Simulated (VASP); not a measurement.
OSZICAR of a VASP run on KI (rock salt):

OSZICAR:
```
       N       E                     dE             d eps       ncg     rms          rms(c)
DAV:   1     0.939279424316E+02    0.93928E+02   -0.68415E+03   480   0.114E+03
DAV:   2     0.302707147733E+00   -0.93625E+02   -0.88300E+02   592   0.252E+02
DAV:   3    -0.514188598993E+01   -0.54446E+01   -0.54151E+01   632   0.568E+01
DAV:   4    -0.537417743773E+01   -0.23229E+00   -0.23197E+00   860   0.107E+01
DAV:   5    -0.537535778483E+01   -0.11803E-02   -0.11803E-02   628   0.828E-01    0.474E+00
DAV:   6    -0.531302063034E+01    0.62337E-01   -0.91451E-02   592   0.214E+00    0.326E+00
DAV:   7    -0.531288786589E+01    0.13276E-03   -0.12924E-01   608   0.234E+00    0.764E-01
DAV:   8    -0.531462639889E+01   -0.17385E-02   -0.16422E-02   596   0.104E+00    0.135E-01
DAV:   9    -0.531485389727E+01   -0.22750E-03   -0.56502E-04   628   0.181E-01    0.804E-02
DAV:  10    -0.531508727299E+01   -0.23338E-03   -0.26097E-04   548   0.108E-01    0.445E-02
DAV:  11    -0.531510012415E+01   -0.12851E-04   -0.28527E-05   624   0.385E-02    0.114E-02
DAV:  12    -0.531510012525E+01   -0.11062E-08   -0.22761E-06   560   0.162E-02
   1 F= -.81322629E+00 E0= -.81322629E+00  d E =-.813226E+00
       N       E                     dE             d eps       ncg     rms          rms(c)
DAV:   1    -0.737749708718E+01   -0.20624E+01   -0.61613E+01   620   0.798E+01    0.123E+01
DAV:   2    -0.528241205169E+01    0.20951E+01   -0.40306E+00   536   0.226E+01    0.414E+00
DAV:   3    -0.471984517332E+01    0.56257E+00   -0.19041E+00   908   0.116E+01    0.277E+00
DAV:   4    -0.472841381838E+01   -0.85686E-02   -0.33992E-02   776   0.131E+00    0.181E+00
DAV:   5    -0.473929720377E+01   -0.10883E-01   -0.31104E-02   760   0.903E-01    0.288E-01
DAV:   6    -0.473964094312E+01   -0.34374E-03   -0.12912E-03   828   0.382E-01    0.979E-02
DAV:   7    -0.473974303379E+01   -0.10209E-03   -0.17993E-04   872   0.112E-01    0.441E-02
DAV:   8    -0.473974092951E+01    0.21043E-05   -0.14417E-05   624   0.480E-02    0.607E-03
DAV:   9    -0.473974109367E+01   -0.16416E-06   -0.22051E-06   596   0.111E-02
   2 F= -.94307113E+00 E0= -.94307113E+00  d E =-.129845E+00
       N       E                     dE             d eps       ncg     rms          rms(c)
DAV:   1    -0.508402003037E+01   -0.34428E+00   -0.37631E+00   572   0.204E+01    0.276E+00
DAV:   2    -0.496852650303E+01    0.11549E+00   -0.29718E-01   636   0.565E+00    0.129E+00
DAV:   3    -0.492898392142E+01    0.39543E-01   -0.97690E-02   808   0.271E+00    0.107E+00
DAV:   4    -0.492919038806E+01   -0.20647E-03   -0.38623E-03   848   0.368E-01    0.439E-01
DAV:   5    -0.492916924589E+01    0.21142E-04   -0.44842E-03   836   0.398E-01    0.734E-02
DAV:   6    -0.492917591744E+01   -0.66716E-05   -0.38309E-05   556   0.537E-02    0.333E-02
DAV:   7    -0.492917268010E+01    0.32373E-05   -0.36511E-06   616   0.196E-02    0.323E-03
DAV:   8    -0.492917292107E+01   -0.24097E-06   -0.27792E-07   352   0.437E-03
   3 F= -.96288988E+00 E0= -.96288988E+00  d E =-.149664E+00
```

Question: Which electronic solver shows in the log?

Answer: It is blocked Davidson (ALGO = Normal, or the opening steps of other solvers). The INCAR had ALGO = Normal.

Question: Can the final energy be trusted as converged?

Answer: Self-consistency was reached. It stopped with EDIFF = 1E-6, NELM = 100, NSW = 40 and EDIFFG = -0.02 after 3 ionic steps (PBE GGA, plane waves, VASP's PBE PAW potentials (set 64)). Energy and stress use the plane-wave basis of the starting cell.

The compound is KI in the rock salt structure. This run relaxes it under an external pressure of 10 GPa, where real KI takes the CsCl structure, so the rock salt phase here is metastable. The F values in the log include the pressure–volume term. Symmetry was kept, so distortions that lower it aren't found.
